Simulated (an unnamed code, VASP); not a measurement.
# Y2NF2: VASP beside the unnamed code

Contents of POSCAR:

```
Y2NF2
1.0
    3.3843414132      0.0000000000      0.0000000000
   -1.6921707066      2.9309256389      0.0000000000
    0.0000000000      0.0000000000     34.0000000000
Y N F
2 1 2
Direct
    0.3333333333      0.6666666667      0.5405304876
    0.6666666667      0.3333333333      0.4594695124
    0.0000000000      0.0000000000      0.5000000000
    0.0000000000      0.0000000000      0.5799225122
    0.0000000000      0.0000000000      0.4200774878
```

INCAR.step1

```
PREC = Accurate
ENCUT = 520
ISMEAR = 0
SIGMA = 0.1
LREAL = False
LASPH = True
NELM = 100
LDIPOL = True
IDIPOL = 3
DIPOL = 0.5 0.5 0.500
NBANDS = 28
GGA = PE
ALGO = Normal
EDIFF = 1E-4
LWAVE = True
LCHARG = False
```

INCAR.step2

```
PREC = Accurate
ENCUT = 520
EDIFF = 1E-6
ISMEAR = 0
SIGMA = 0.1
LREAL = False
LASPH = True
NELM = 100
ALGO = Normal
ISIF = 2
LWAVE = False
LCHARG = False
LDIPOL = True
IDIPOL = 3
DIPOL = 0.5 0.5 0.500
METAGGA = R2SCAN
LMIXTAU = True
NBANDS = 28
ISTART = 1
```

File KPOINTS:

```
regular mesh
0
Gamma
  12 12 1
```

Input for the unnamed code:

```yaml
crystal:
  lattice:
    - [3.3843414132, 0.0, 0.0]
    - [-1.6921707066, 2.9309256389, 0.0]
    - [0.0, 0.0, 34.0]
  atoms:
    - { symbol: "Y", position: [0.3333333333, 0.6666666667, 0.5405304876] }
    - { symbol: "Y", position: [0.6666666667, 0.3333333333, 0.4594695124] }
    - { symbol: "N", position: [0.0, 0.0, 0.5] }
    - { symbol: F, position: [0.0, 0.0, 0.5799225122] }
    - { symbol: F, position: [0.0, 0.0, 0.4200774878] }
  periodic: [true, true, false]
basis:
  ecutwfc: 500
kpoints:
  mp_grid: { grid: [12, 12, 1] }
  band_path:
    path:
      - [0, 0, 0]
      - [0.5, 0, 0]
      - [0.333333333333, 0.333333333333, 0]
      - [0, 0, 0]
    npoints: 8
hamiltonian:
  xc: r2scan
scf:
  occupations: { method: gaussian, width: 0.1 }
output:
  forces: true
  stress: true
  eigenvalues: true
  populations: true
```

Alike in both runs: task single point; functional r2SCAN; k mesh 12 × 12 × 1; occupations gaussian, width 0.1 eV; no spin polarisation.

|  | VASP | unnamed code |
| --- | --- | --- |
| version | VASP 6.6.1 | unnamed code |
| potentials or method | VASP PAW PBE potentials, release 64 (Y_sv, N, F) | scalar-relativistic, plane waves, PAW |
| plane-wave cutoff (eV) | 520 | 500 |
| valence electrons in the cell | 41 | 41 |

```tsv
	VASP	unnamed code	unnamed code less VASP
gap on the k mesh at the Fermi level (eV)	none	none	-
rms of the force components (eV/Å)	0.065	0.068	+0.0030
work function, face that differs most (eV)	4.21	4.18	-0.026
```

Atom by atom the forces differ by 0.006 eV/Å (rms over components). A gap of «none» marks a metal or a gap that the smearing closes.

Caveats: the PAW data sets were made with another functional, which shifts forces and pressure a little (VASP); an odd number of electrons without spin polarisation forces a metal; a magnetic or distorted state may lie lower.
